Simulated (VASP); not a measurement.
Calculation: PBE GGA, VASP's PBE PAW potentials (set 64) (plane waves; VASP).

VASP ran on this input.

INCAR:
```
SYSTEM = ZnTe(110) slab
PREC = Normal; ENCUT = 400; LREAL = .False.
LASPH = .True.
EDIFF = 1E-5; NELM = 100; NELMIN = 4
ALGO = Normal; LMAXMIX = 4
ISMEAR = 0; SIGMA = 0.05
GGA = PE
IBRION = 2; NSW = 50; ISIF = 2
EDIFFG = -0.03
LWAVE = .True.; LCHARG = .False.
DIPOL = 0.5 0.5 0.5
LDIPOL = .True.; IDIPOL = 3
```

**KPOINTS**
```
Automatic mesh
0
Gamma
4 5 1
0 0 0
```

### POSCAR
```
ZnTe(110) slab
1
    6.1854003632     0.0000000000     0.0000000000
    0.0000000000     4.3737381708    -0.0000000000
   -0.0000000000    -0.0000000000    28.3312164194
Zn Te
6 6
Direct
  0.0000000000   0.0000000000   0.6929730000
  0.5000000000   0.5000000000   0.6157840000
  0.0000000000   0.0000000000   0.5385950000
  0.5000000000   0.5000000000   0.4614050000
  0.0000000000   0.0000000000   0.3842160000
  0.5000000000   0.5000000000   0.3070270000
  0.2500000000   0.0000000000   0.6157840000
  0.7500000000   0.5000000000   0.6929730000
  0.2500000000   0.0000000000   0.4614050000
  0.7500000000   0.5000000000   0.5385950000
  0.2500000000   0.0000000000   0.3070270000
  0.7500000000   0.5000000000   0.3842160000
```

POTCAR, in this order: Zn Te (PBE.64 set). Program: vasp_std.

Task: What will the output report for the number of irreducible k-points (NKPTS), largest plane-wave count, number of space-group operations, FFT grid (NGX, NGY, NGZ)?

Result: 
```yaml
number of irreducible k-points (NKPTS): 9
largest_plane_wave_count: 13950
number_of_space_group_operations: 4
FFT grid (NGX, NGY, NGZ): 30 × 24 × 140
```

The cell is a thin slab with vacuum, built from ZnTe (zinc blende): (110) face.
